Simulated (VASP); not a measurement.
A run of VASP 6.6.1 is set up as follows.

File INCAR:

```
PREC = Normal ; ENCUT = 520
EDIFF = 1E-5 ; ISMEAR = 0
SIGMA = 0.05 ; LREAL = Auto
LASPH = T ; NELM = 80
ALGO = Fast ; ISIF = 2
LWAVE = F ; LCHARG = F
GGA = PE ; KPAR = 4
```

Contents of KPOINTS:

```
regular mesh
0
Gamma
  4 4 4
```

POSCAR

```
LiGeN
1.0
    5.2161040000     -3.0121660000      0.0000000000
    5.2161040000      3.0121660000      0.0000000000
   -0.0145420000      0.0000000000      4.7298960000
Li Ge N
4 4 4
Direct
    0.4221660000      0.4221660000      0.0102980000
    0.4221660000      0.9221660000      0.0102980000
    0.9221660000      0.4221660000      0.0102980000
    0.9221660000      0.9221660000      0.0102980000
    0.0879450000      0.0879450000      0.5302760000
    0.0879450000      0.5879450000      0.5302760000
    0.5879450000      0.0879450000      0.5302760000
    0.5879450000      0.5879450000      0.5302760000
    0.2549015000      0.2549015000      0.7430170000
    0.2549015000      0.7549015000      0.7430170000
    0.7549015000      0.2549015000      0.7430170000
    0.7549015000      0.7549015000      0.7430170000
```

Potentials or basis: VASP PAW PBE potentials, release 64 (Li_sv, Ge_d, N).

Launch:

```sh
$ cat potpaw_PBE.64/Li_sv/POTCAR potpaw_PBE.64/Ge_d/POTCAR potpaw_PBE.64/N/POTCAR > POTCAR
$ mpirun -np 4 vasp_std > vasp.out
```

**Question.** Predict the largest force.

**Answer.** 0.017 eV/Å.

**Question.** What does it give for the band gap on the k mesh?

**Answer.** 1.26 eV.

Forces on the atoms (eV/Å):
```
Li   0.014  0.000 -0.009
Li   0.014  0.000 -0.009
Li   0.014  0.000 -0.009
Li   0.014  0.000 -0.009
Ge  -0.008  0.000  0.000
Ge  -0.008  0.000  0.000
Ge  -0.008  0.000  0.000
Ge  -0.008  0.000  0.000
N   -0.007  0.000  0.009
N   -0.007  0.000  0.009
N   -0.007  0.000  0.009
N   -0.007  0.000  0.009
```

 A k mesh can miss the band edges.

Time and hardware: the PBE single point behind this (12 atoms in its input) needed 76 s of wall time on 4 MPI ranks of Intel Xeon 6975P-C (Granite Rapids). The host was shared, so the time is rough.
